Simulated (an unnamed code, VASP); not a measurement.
# Cross-check of AlN between VASP and the unnamed code

Wanted: the spread between two codes on one cell, functional and k mesh. The structure shown is the end of the unnamed-code relaxation below.

Main program and level: unnamed code; plane waves, with VASP 6.6.1 beside it; PBEsol.

## 1. The starting structure

The structure is tetragonal, space group I4/mmm (No. 139). The conventional cell has a = 2.838 Å, b = 2.838 Å, c = 4.166 Å, α = 90.00°, β = 90.00°, γ = 90.00°. Al has 6 N at 2.01 to 2.08 Å nearest. Nearest to N lie 6 Al at 2.01 to 2.08 Å. Farther neighbours and most contacts between anions are not listed.

As a file:

```cif
data_structure
_symmetry_space_group_name_H-M 'I4/mmm'
_symmetry_Int_Tables_number 139
_cell_length_a 2.8384
_cell_length_b 2.8384
_cell_length_c 4.1658
_cell_angle_alpha 90.000
_cell_angle_beta 90.000
_cell_angle_gamma 90.000
_cell_volume 33.56
loop_
_atom_site_label
_atom_site_type_symbol
_atom_site_symmetry_multiplicity
_atom_site_Wyckoff_symbol
_atom_site_fract_x
_atom_site_fract_y
_atom_site_fract_z
_atom_site_occupancy
Al1 Al 2 a 0.00000 0.00000 0.00000 1
N1 N 2 b 0.50000 0.50000 0.00000 1
```

## 2. The unnamed code: relaxation, PBEsol

The unnamed code runs on its PAW soft_1 files.

This run makes the geometry at which the two programs are then compared.

File input.yaml:

```yaml
crystal:
  lattice:
    - [2.8384517425, 0.0, 0.0]
    - [0.0, 2.8384517425, 0.0]
    - [0.0, 0.0, 4.1658453]
  atoms:
    - { symbol: Al, position: [0.0, 0.0, 0.0] }
    - { symbol: Al, position: [0.5, 0.5, 0.5] }
    - { symbol: "N", position: [0.0, 0.0, 0.5] }
    - { symbol: "N", position: [0.5, 0.5, 0.0] }
kpoints:
  mp_grid: { grid: [10, 10, 7] }
scf:
  occupations: { method: fermi_dirac, width: 0.02 }
hamiltonian:
  xc: pbesol
  pseudopotentials: { kind: paw, paw: { folder: soft_1 }, xc_functional: pbe }
basis:
  ecutwfc: 600
output:
  forces: true
  stress: true
relax:
  f_tol: 0.005
  max_steps: 70
  cell: { stress_tol: 0.02, p_target: 0, fix: [c, alpha, beta, gamma] }
```

Command:

```sh
$ dft run input.yaml --threads 4 --pin off --max-ram 10240MiB --backend cpu --events-out ev --progress --plain --runs-dir out
```

Numbers of over 12 decimals in the logs are rounded to 6 here.

What it wrote:

```text
Engine: dft, aarch64-unknown-linux-gnu
Pseudopotentials: kind: paw
Pseudopotential: Al, paw, valence charge 3, recommended cutoff 420 eV (normal), soft_1/Al.paw
Pseudopotential: N, paw, valence charge 5, recommended cutoff 420 eV (normal), soft_1/N.paw
Functional definition: PBEsol
  exchange = pbesol_x
  correlation = pbesol_c
Crystal: 4 atoms, lattice volume = 33.563 Å³
Basis set: ecut = 600 eV, 1109 PW (Γ), exchange–correlation on 48×48×72 points (8 copies of the dense FFT grid, shifted against one another)
Bands: 12, of which v1, the nominal top of the filled ones, is band 8 counted from 1 (7 counted from 0)
Symmetry: 32 space group operations
Space group: I4/mmm (ITA 139), of the structure as read, at distance tolerance 3.2e-5 Å
k-points: 84 of 700
Non-local potential: Al, projectors of the file, l = 0: 2, l = 1: 2, l = 2: 1
Non-local potential: N, projectors of the file, l = 0: 2, l = 1: 2, l = 2: 1
PAW form: soft (Blöchl's): semilocal exchange-correlation on the pseudo side does not see the compensation charge
PAW frozen core: Al, regenerated for the run's functional, and the local potential with it (the file was generated under x = pbe(κ = 0.804, μ = 0.219515), c = pbe(β = 0.066725))
PAW frozen core: N, regenerated for the run's functional, and the local potential with it (the file was generated under x = pbe(κ = 0.804, μ = 0.219515), c = pbe(β = 0.066725))
PAW one-centre angular grid: Al, 110 points (default); XC on 64 Gauss nodes
PAW one-centre angular grid: N, 110 points (default); XC on 64 Gauss nodes
Initial density: superposition of atomic densities (chi_scale 0.1, normalization cell, long waves kept (reshape's long-wave potential 0.00 eV rms))
Initial wavefunctions: pseudopotential atomic-orbital guess
Functional: x = pbesol(κ = 0.804, μ = 0.123457), c = pbesol(β = 0.046)
SCF iter   1: F=—  HF=-1813.399666 eV  |F-HF|=—  |Δ(HF+E_count)|=         —  Δρ=1.22e-1  dr2=5.75e0  ethr=3.10e-3  ⟨swp⟩=5.4  Hψ=5815  notcnv=0
preconditioner: auto → none  [insulator: Δε(μ)=6.035 eV  Ē_g=15.262 eV  σ=0.020 eV  W_gap=1.00  n_scr=6 (ndim 8)  ℏωp=25.6 eV  f_vac=0.000  D(μ)=0.00/eV (n_scr^D=0)  ε∞_Penn≈3.8]
SCF iter   2: F=—  HF=-1811.717433 eV  |F-HF|=—  |Δ(HF+E_count)|=    1.68e0  Δρ=6.13e-2  dr2=6.66e-1  ethr=3.10e-3  ⟨swp⟩=3.0  Hψ=2940  notcnv=0
SCF iter   3: F=—  HF=-1811.514423 eV  |F-HF|=—  |Δ(HF+E_count)|=   2.03e-1  Δρ=2.02e-2  dr2=6.78e-2  ethr=3.10e-3  ⟨swp⟩=2.3  Hψ=2195  notcnv=0
SCF iter   4: F=—  HF=-1811.489562 eV  |F-HF|=—  |Δ(HF+E_count)|=   2.49e-2  Δρ=7.19e-4  dr2=7.68e-5  ethr=4.23e-4  ⟨swp⟩=2.0  Hψ=1356  notcnv=0
SCF iter   5: F=—  HF=-1811.489568 eV  |F-HF|=—  |Δ(HF+E_count)|=   5.78e-6  Δρ=1.40e-4  dr2=3.05e-6  ethr=4.80e-7  ⟨swp⟩=2.0  Hψ=1692  notcnv=0
SCF iter   6: F=-1811.489568 eV  HF=-1811.489568 eV  |F-HF|=1.78e-9  |Δ(HF+E_count)|=   2.39e-7  Δρ=5.73e-6  dr2=7.31e-9  ethr=6.25e-10  ⟨swp⟩=3.0  Hψ=4000  notcnv=0
SCF 1 converged in 6 iterations: F = -1811.489568 eV  dr2 = 7.31e-9
  greatest PAW one-centre occupation: 0.783 electrons in one spin orbital (limit 2), on the N atom at site 3 (counted from 0), in its partial waves of l = 0
relax step   1: F+E_penalty+E_count = -1811.48956803 eV  Δ(F+E_penalty+E_count) = +0.000e0 eV  max|allowed force component| = 7.667e-30 eV/Å  Δτ_max = 0.0000 Å  P = -3.061 GPa  Ω = 33.563 Å³  fix = [c, alpha, beta, gamma]  reactions: c -9.141 GPa  (6 SCF iters, dr2 threshold 1.00e-7 eV, accepted)
[...]
relax step   2: F+E_penalty+E_count = -1811.48956817 eV  Δ(F+E_penalty+E_count) = -1.389e-7 eV  max|allowed force component| = 1.972e-31 eV/Å  Δτ_max = 0.0000 Å  P = -3.054 GPa  Ω = 33.563 Å³  energy of the carried Pulay correction = +5.263e-8 eV  fix = [c, alpha, beta, gamma]  reactions: c -9.137 GPa  (3 SCF iters, dr2 threshold 1.07e-9 eV, accepted)
[...]
relax step   3: F+E_penalty+E_count = -1811.48956817 eV  Δ(F+E_penalty+E_count) = -3.206e-11 eV  max|allowed force component| = 2.162e-30 eV/Å  Δτ_max = 0.0000 Å  P = -3.054 GPa  Ω = 33.563 Å³  fix = [c, alpha, beta, gamma]  reactions: c -9.137 GPa  stress off target by 1.27e-2 GPa on what of the cell is left free  SCF on the basis re-selected at this cell (its energy is not comparable with the rows above)  (5 SCF iters)
basis re-selected at this cell: Δ(F+E_penalty+E_count) = -3.206e-11 eV, ΔP = -0.000 GPa vs the last step (what re-selecting the basis moved, of the pressure what is left beyond the Pulay correction that the steps carried, after the strain that the cell walked since its last selection, with what the two solves' SCF thresholds leave and, on support functions, any second-order correction that the steps lacked; it is no  [...]
SCF converged after 5 iterations
Free energy (F): -1811.489568 eV
Harris-Foulkes:  -1811.489568 eV  (|F-HF|=0.00e0)
Internal energy: -1811.489568 eV  (E = F + TS)
E sigma→0 (E₀):  -1811.489568 eV
Fermi energy:    13.146881 eV
--- Per-component energies (eV) ---
  E_band       = 73.393046
  E_kinetic    = 317.893952
  E_local      = -313.037957  (includes V_loc(G=0)·N_el)
  E_nonlocal   = 87.288011
  E_hartree    = 122.688793
  E_xc         = -198.539346
  E_vxc        = -216.583305  (∫ρ·V_xc dr)
  E_paw        = -1160.002744  (= ΣΔE_a)
  E_vpaw       = -47.545265  (= ΣTr[D̂ρ^β])
  E_aug_tail   = 0.000045  (compensation charges beyond the density's cutoff)
  E_ewald      = -667.874798
  E_core_change = 0.094476  (= ΣΔE_core)
  E_smearing   = -0.000000  (= −TS)
  E_closure    = 0.000000  (closes the sum)
  Σ components = -1811.489568   (vs F -1811.489568, Δ=0.00e0)
--- Forces (eV/Å), atoms counted from 1 ---
  atom   1  Al    -0.00000000    -0.00000000     0.00000000
  atom   2  Al    -0.00000000    -0.00000000     0.00000000
  atom   3  N      0.00000000     0.00000000     0.00000000
  atom   4  N     -0.00000000     0.00000000     0.00000000
  max |Σ_I F_I| component: 2.58e-30 eV/Å
--- Stress (GPa, compression-positive) ---
       -0.012665       0.000000       0.000000
       -0.000000      -0.012665       0.000000
        0.000000       0.000000      -9.137245
  P = ⅓ Tr σ = -3.0542 GPa (-30.542 kbar)
--- Relaxed structure (2 steps of the walk, 2 accepted, 1 SCFs on fresh bases) ---
  F+E_penalty+E_count = -1811.48956817 eV   max|allowed force component| = 2.162e-30 eV/Å   (the final SCF, on the basis selected at the relaxed cell)
  cell:  # Å, volume = 33.5626 Å³
    - [2.838417, 0, 0.0]
    - [0, 2.838417, 0.0]
    - [0.0, 0.0, 4.1658453]
  atoms:
    - { symbol: Al, position: [0, 0, 0.0] }
    - { symbol: Al, position: [0.5, 0.5, 0.5] }
    - { symbol: N, position: [0, 0, 0.5] }
    - { symbol: N, position: [0.5, 0.5, 0.0] }
```

Together with a second run for the bands (not shown), it took 4.2 s on 4 threads of Arm Neoverse V1, shared host.

Reading the cycles: dr2 is the Hartree energy of the density residual (eV), the measure of convergence; HF is the Harris–Foulkes estimate of the energy, which meets the free energy F at convergence.

## 3. VASP: single point, PBEsol, pair 1

The same cell, functional, mesh and smearing now go to VASP, with its own data sets.

Lines of VASP's logs that name or quote its potential files are left out.

File INCAR:

```
SYSTEM = AlN
PREC = Accurate
ENCUT = 600
EDIFF = 1E-06
NELM = 120
ISMEAR = -1
SIGMA = 0.02
LREAL = .FALSE.
ALGO = Normal
GGA = PS
NBANDS = 14
LORBIT = 11
LWAVE = .FALSE.
LCHARG = .FALSE.
ISIF = 2
LASPH = .TRUE.
GGA_COMPAT = .FALSE.
EFERMI = MIDGAP
```

File POSCAR:

```
AlN
1.0
    2.8384170551      0.0000000000      0.0000000000
    0.0000000000      2.8384170551      0.0000000000
    0.0000000000      0.0000000000      4.1658453000
Al N
2 2
Direct
    0.0000000000      0.0000000000      0.0000000000
    0.5000000000      0.5000000000      0.5000000000
    0.0000000000      0.0000000000      0.5000000000
    0.5000000000      0.5000000000      0.0000000000
```

File KPOINTS:

```
Automatic mesh
0
Gamma
10 10 7
0 0 0
```

The projector-augmented-wave data sets are Al and N (PBE family, release 64).

Command:

```sh
$ mpirun -np 1 vasp_std
```

What it wrote:

```text
[banner, memory and clock lines left out]
running    1 mpi-ranks, on    1 nodes
 distrk:  each k-point on    1 cores,    1 groups
 distr:  one band on    1 cores,    1 groups

 POSCAR found type information on POSCAR AlN
 POSCAR found :  2 types and       4 ions
|                                                                             |
|               ----> ADVICE to this user running VASP <----                  |
|                                                                             |
|     You enforced a specific xc type in the INCAR file but a different       |
|     [... a line on the potential file left out ...]
|     I HOPE YOU KNOW WHAT YOU ARE DOING!                                     |
|                                                                             |

 LDA part: xc-table for (Slater+PW92), standard interpolation
 POSCAR, INCAR and KPOINTS ok, starting setup
 FFT: planning ... GRIDC
 FFT: planning ... GRID_SOFT
 FFT: planning ... GRID
 WAVECAR not read
 entering main loop
       N       E                     dE             d eps       ncg     rms          rms(c)
DAV:   1     0.485288508574E+02    0.48529E+02   -0.80918E+03  2376   0.114E+03
DAV:   2    -0.304986992148E+02   -0.79028E+02   -0.72071E+02  3250   0.237E+02
DAV:   3    -0.340734634664E+02   -0.35748E+01   -0.35591E+01  3264   0.516E+01
DAV:   4    -0.340960465010E+02   -0.22583E-01   -0.22576E-01  2550   0.468E+00
DAV:   5    -0.340962791911E+02   -0.23269E-03   -0.23266E-03  3108   0.481E-01    0.102E+01
DAV:   6    -0.309210587511E+02    0.31752E+01   -0.77385E+00  2976   0.224E+01    0.370E+00
DAV:   7    -0.309012936211E+02    0.19765E-01   -0.68088E-01  2772   0.610E+00    0.255E+00
DAV:   8    -0.308766351129E+02    0.24659E-01   -0.60330E-02  2736   0.235E+00    0.504E-01
DAV:   9    -0.308720152212E+02    0.46199E-02   -0.12987E-02  3036   0.913E-01    0.218E-01
DAV:  10    -0.308722134867E+02   -0.19827E-03   -0.16627E-03  2906   0.311E-01    0.165E-01
DAV:  11    -0.308720878644E+02    0.12562E-03   -0.31653E-04  2922   0.143E-01    0.295E-02
DAV:  12    -0.308720875098E+02    0.35450E-06   -0.10308E-05  2988   0.299E-02    0.888E-03
DAV:  13    -0.308720870372E+02    0.47264E-06   -0.27164E-06  2774   0.130E-02
   1 F= -.30872087E+02 E0= -.30872087E+02  d E =0.000000E+00
```

OUTCAR, selected parts (step 3):

```text
ion  position               nearest neighbor table
   1  0.000  0.000  0.000-   4 2.01   4 2.01   4 2.01   4 2.01   3 2.08   3 2.08   2 2.89   2 2.89
                             2 2.89   2 2.89   2 2.89   2 2.89   2 2.89   2 2.89
   2  0.500  0.500  0.500-   3 2.01   3 2.01   3 2.01   3 2.01   4 2.08   4 2.08   1 2.89   1 2.89
                             1 2.89   1 2.89   1 2.89   1 2.89   1 2.89   1 2.89
   3  0.000  0.000  0.500-   2 2.01   2 2.01   2 2.01   2 2.01   1 2.08   1 2.08
   4  0.500  0.500  0.000-   1 2.01   1 2.01   1 2.01   1 2.01   2 2.08   2 2.08

  LATTYP: Found a simple tetragonal cell.
 ALAT       =     2.8384170551
 C/A-ratio  =     1.4676649763

 Subroutine GETGRP returns: Found 16 space group operations
 (whereof 16 operations were pure point group operations)

The static configuration has the point symmetry D_4h.

 Found     84 irreducible k-points:

   k-points           NKPTS =     84   k-points in BZ     NKDIM =     84   number of bands    NBANDS=     14

   dimension x,y,z NGX =    24 NGY =   24 NGZ =   36
   dimension x,y,z NGXF=    48 NGYF=   48 NGZF=   72

   ENCUT  =  600.0 eV  44.10 Ry    6.64 a.u.   5.67  5.67  8.32*2*pi/ulx,y,z

   NELECT =      16.0000    total number of electrons

 k-points in reciprocal lattice and weights: Automatic mesh
   0.00000000  0.00000000  0.00000000       0.001
   0.10000000  0.00000000  0.00000000       0.006
   0.20000000  0.00000000  0.00000000       0.006
   0.30000000  0.00000000  0.00000000       0.006
   0.40000000  0.00000000  0.00000000       0.006
   0.50000000  0.00000000  0.00000000       0.003
   0.10000000  0.10000000  0.00000000       0.006
   0.20000000  0.10000000  0.00000000       0.011
   0.30000000  0.10000000  0.00000000       0.011
[...]
0.50000000  0.40000000  0.42857143       0.011
   0.50000000  0.50000000  0.42857143       0.003

 average (electrostatic) potential at core
       1 -69.0829       2 -69.0829       3 -57.2046       4 -57.2046

 E-fermi :  11.9217

 k-point     1 :       0.0000    0.0000    0.0000
  band No.  band energies     occupation
    ...
      4       7.0813      2.00000
      5       7.0813      2.00000
      6       9.5976      2.00000
      7       9.5976      2.00000
      8       9.8487      2.00000
      9      14.3570      0.00000
     10      15.0905      0.00000
     11      15.1126      0.00000
     12      21.3495      0.00000
     13      21.8457      0.00000
    ...

 k-point     2 :       0.1000    0.0000    0.0000
  band No.  band energies     occupation
    ...
      4       6.3345      2.00000
      5       7.1620      2.00000
      6       8.9279      2.00000
      7       9.5766      2.00000
      8       9.6493      2.00000
      9      14.7081      0.00000
     10      15.5687      0.00000
     11      15.9085      0.00000
     12      20.9880      0.00000
     13      21.6919      0.00000
    ...

 k-point     3 :       0.2000    0.0000    0.0000
  band No.  band energies     occupation
    ...
      4       4.8915      2.00000
      5       7.3962      2.00000
      6       7.4823      2.00000
      7       9.0390      2.00000
      8       9.4997      2.00000
      9      15.2667      0.00000
     10      16.4606      0.00000
     11      17.9678      0.00000
     12      19.8344      0.00000
     13      22.1421      0.00000
    ...

  Total       -0.0172156     -0.0172156     -1.9535834      0.0000000     -0.0000000      0.0000000
  in kB       -0.8218216     -0.8218216    -93.2581911      0.0000000     -0.0000000      0.0000000
  external PRESSURE =     -31.6339448 kB  Pullay stress =       0.0000000 kB

  energy-cutoff  :      600.00
  volume of cell :       33.56
      direct lattice vectors                 reciprocal lattice vectors
     2.838417055  0.000000000  0.000000000     0.352309044  0.000000000  0.000000000
     0.000000000  2.838417055  0.000000000     0.000000000  0.352309044  0.000000000
     0.000000000  0.000000000  4.165845300     0.000000000  0.000000000  0.240047320

 POSITION                                       TOTAL-FORCE (eV/Angst)
 -----------------------------------------------------------------------------------
      0.00000      0.00000      0.00000         0.000000      0.000000     -0.000000
      1.41921      1.41921      2.08292        -0.000000     -0.000000     -0.000000
      0.00000      0.00000      2.08292         0.000000      0.000000     -0.000000
      1.41921      1.41921      0.00000         0.000000      0.000000      0.000000
 -----------------------------------------------------------------------------------
    total drift:                                0.000000     -0.000000     -0.000000

  FREE ENERGIE OF THE ION-ELECTRON SYSTEM (eV)
  ---------------------------------------------------
  free  energy   TOTEN  =       -30.8720870372 eV

  energy  without entropy=      -30.8720870372  energy(sigma->0) =      -30.87208704

 total charge
# of ion       s       p       d       tot
------------------------------------------
    1        0.318   0.402   0.000   0.719
    2        0.318   0.402   0.000   0.719
    3        1.210   2.622   0.000   3.832
    4        1.210   2.622   0.000   3.832
--------------------------------------------------
tot          3.055   6.047   0.000   9.103

[... 3 further parts left out ...]
```

The run ends at a pressure of -3.16 GPa.

## 4. Side by side

Known differences besides the potentials themselves: the unnamed code makes its cores anew for this functional, VASP keeps those of its PBE data sets; the unnamed code's pressure holds a Pulay correction, VASP's none. Total energies have different zeros and are not compared.

Both answers:

```csv
quantity,unnamed code,VASP,difference
pressure (GPa),-3.05,-3.16,+0.11
gap on the k mesh (eV),4.149,4.146,+0.003
```

A gap on the mesh is an upper bound, since the band edges may lie between its points.

## 5. The unnamed code: relaxation, PBEsol

This run makes the geometry at which the two programs are then compared. The cell compared in this pair holds 32.79 Å³, against 33.56 Å³ for the pair before.

The structure compared here is the end of the unnamed-code relaxation.

Changes to input.yaml since step 2:

```diff
@@ -2,5 +2,5 @@
   lattice:
-    - [2.8384517425, 0.0, 0.0]
-    - [0.0, 2.8384517425, 0.0]
-    - [0.0, 0.0, 4.1658453]
+    - [2.874200505, 0.0, 0.0]
+    - [0.0, 2.874200505, 0.0]
+    - [0.0, 0.0, 3.9636198]
   atoms:
```

Command:

```sh
$ dft run input.yaml --threads 4 --pin off --max-ram 10240MiB --backend cpu --events-out ev --progress --plain --runs-dir out
```

What it wrote:

```text
[...]
Crystal: 4 atoms, lattice volume = 32.744 Å³
Basis set: ecut = 600 eV, 1067 PW (Γ), exchange–correlation on 48×48×64 points (8 copies of the dense FFT grid, shifted against one another)
Bands: 12, of which v1, the nominal top of the filled ones, is band 8 counted from 1 (7 counted from 0)
Symmetry: 32 space group operations
[...]
k-points: 84 of 700
[...]
0.000000       0.000000       8.107417
  P = ⅓ Tr σ = 2.7004 GPa (27.004 kbar)
--- Relaxed structure (3 steps of the walk, 3 accepted, 1 SCFs on fresh bases) ---
[...]
cell:  # Å, volume = 32.7893 Å³
    - [2.876207, 0, 0]
    - [0, 2.876207, 0]
    - [0, 0, 3.9636198]
  atoms:
    - { symbol: Al, position: [0, 0, 0] }
    - { symbol: Al, position: [0.5, 0.5, 0.500000] }
    - { symbol: N, position: [0, 0, 0.500000] }
    - { symbol: N, position: [0.5, 0.5, 0] }
[key lines of the parts left out:]
SCF converged after 6 iterations
Free energy (F): -1811.502991 eV
Fermi energy:    13.531368 eV
```

Together with a second run for the bands (not shown), it took 4.7 s on 4 threads of Arm Neoverse V1, shared host.

[end of part 1 of 2]

[Lines on the potential files, build, host, timing and source positions are cut from VASP's logs without a mark.]

[Logs are printed without paths, hosts, clocks, repeated set-up lines and the standing remarks that a program may print on its own settings, such as how far it seeks lower states.]

[Hosts, paths, dates, database ids (printed as entryN), source tags and the programs' standing remarks are cut or masked in the printed files.]

[VASP runs that did not converge can be left out without a line of their own.]
